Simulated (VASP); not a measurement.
The input files of a VASP run:

File KPOINTS:
```
Automatic mesh
0
Gamma
6 6 4
0 0 0
```

**POSCAR**
```
HfS2
1
    1.8150000000    -3.1436720000     0.0000000000
    1.8150000000     3.1436720000     0.0000000000
    0.0000000000     0.0000000000     5.8500000000
Hf S
1 2
Direct
  0.0251053676   0.0410103348   0.0000000000
  0.3333330000   0.6666670000   0.2500000000
  0.6666670000   0.3333330000   0.7500000000
```

**INCAR**
```
SYSTEM = HfS2
PREC = Accurate
ENCUT = 400
EDIFF = 1E-6
NELM = 100
ALGO = Normal
LREAL = .FALSE.
LASPH = .TRUE.
ISMEAR = 0
SIGMA = 0.05
GGA = PE
LMAXMIX = 6
LWAVE = .FALSE.
LCHARG = .FALSE.
ISIF = 2
IBRION = 2
NSW = 2
EDIFFG = -0.01
```

POTCAR, in this order: Hf_pv S (PBE.64 set). Program: vasp_std.

Output of the run:

File standard output:
```
 POSCAR found type information on POSCAR HfS
 POSCAR found :  2 types and       3 ions
 Reading from existing POTCAR
 Reading from existing POTCAR
 LDA part: xc-table for (Slater+PW92), standard interpolation
 POSCAR, INCAR and KPOINTS ok, starting setup
 WAVECAR not read
 entering main loop
       N       E                     dE             d eps       ncg     rms          rms(c)
DAV:   1     0.798501829599E+02    0.79850E+02   -0.97410E+03  2296   0.106E+03
DAV:   2    -0.201820730595E+02   -0.10003E+03   -0.98122E+02  2946   0.232E+02
DAV:   3    -0.246010527398E+02   -0.44190E+01   -0.44122E+01  3218   0.461E+01
DAV:   4    -0.246524569784E+02   -0.51404E-01   -0.51391E-01  3115   0.574E+00
DAV:   5    -0.246536393848E+02   -0.11824E-02   -0.11822E-02  3254   0.783E-01    0.489E+01
DAV:   6    -0.229443745509E+02    0.17093E+01   -0.58908E+00  2791   0.120E+01    0.366E+01
DAV:   7    -0.228877776796E+02    0.56597E-01   -0.15994E+00  3064   0.807E+00    0.385E+00
DAV:   8    -0.228468076316E+02    0.40970E-01   -0.20836E-01  2714   0.299E+00    0.174E+00
DAV:   9    -0.228431369264E+02    0.36707E-02   -0.30008E-02  3099   0.108E+00    0.681E-01
DAV:  10    -0.228432217870E+02   -0.84861E-04   -0.28078E-03  3106   0.322E-01    0.314E-01
DAV:  11    -0.228433305359E+02   -0.10875E-03   -0.62612E-04  3088   0.156E-01    0.428E-01
DAV:  12    -0.228432758967E+02    0.54639E-04   -0.22900E-04  2924   0.845E-02    0.520E-02
DAV:  13    -0.228432781555E+02   -0.22589E-05   -0.95740E-06  3077   0.237E-02    0.537E-03
DAV:  14    -0.228432783699E+02   -0.21438E-06   -0.53121E-07  2302   0.540E-03
   1 F= -.22843278E+02 E0= -.22843278E+02  d E =-.228433E+02
 bond charge predicted
       N       E                     dE             d eps       ncg     rms          rms(c)
DAV:   1    -0.228481022145E+02   -0.48241E-02   -0.22837E+00  2280   0.121E+01    0.157E+00
DAV:   2    -0.228601502041E+02   -0.12048E-01   -0.12906E-01  3085   0.279E+00    0.724E-01
DAV:   3    -0.228597868428E+02    0.36336E-03   -0.22047E-03  3015   0.405E-01    0.381E-01
DAV:   4    -0.228597958956E+02   -0.90528E-05   -0.64949E-04  3260   0.151E-01    0.768E-02
DAV:   5    -0.228597949226E+02    0.97298E-06   -0.55918E-05  3120   0.526E-02    0.355E-02
DAV:   6    -0.228597941916E+02    0.73107E-06   -0.48211E-06  3232   0.135E-02
   2 F= -.22859794E+02 E0= -.22859794E+02  d E =-.165158E-01
 trial-energy change:   -0.016516  1 .order   -0.016566   -0.019895   -0.013238
```

File OUTCAR:
```
------------------------ aborting loop because EDIFF is reached ----------------------------------------
  FORCE on cell =-STRESS in cart. coord.  units (eV):
  Direction    XX          YY          ZZ          XY          YZ          ZX
  --------------------------------------------------------------------------------------
  Total        0.3554731      0.3269705      0.5703494      0.0098950      0.0323878      0.0274673
  in kB        8.5313473      7.8472857     13.6883726      0.2374790      0.7773057      0.6592158
  external PRESSURE =      10.0223352 kB  Pullay stress =       0.0000000 kB
  volume of cell :       66.76
      direct lattice vectors                 reciprocal lattice vectors
     1.815000000 -3.143672000  0.000000000     0.275482094 -0.159049672  0.000000000
     1.815000000  3.143672000  0.000000000     0.275482094  0.159049672  0.000000000
     0.000000000  0.000000000  5.850000000     0.000000000  0.000000000  0.170940171
  FREE ENERGIE OF THE ION-ELECTRON SYSTEM (eV)
  ---------------------------------------------------
  free  energy   TOTEN  =       -22.8597941916 eV

  energy  without entropy=      -22.8597941916  energy(sigma->0) =      -22.85979419
```
(Selected blocks of OUTCAR.)

Question: From input and log, find the fault in this run and mend it.

Answer: The cause: NSW is too small for the relaxation to finish. Convergence was not reached. Against the sound run, the energy per atom (σ→0) rises by 0.006 eV/atom; the pressure falls by 0.47 GPa; the band gap rises by 0.02 eV. To mend it, set NSW = 40.

The mended run (PBE GGA, plane waves, VASP's PBE PAW potentials (set 64)) converges, and its OSZICAR ends with
```
   9 F= -.22877125E+02 E0= -.22877125E+02  d E =-.193943E-04
```

The compound is HfS2 in the 1T layered structure. In the starting cell atoms are displaced from their ideal sites.
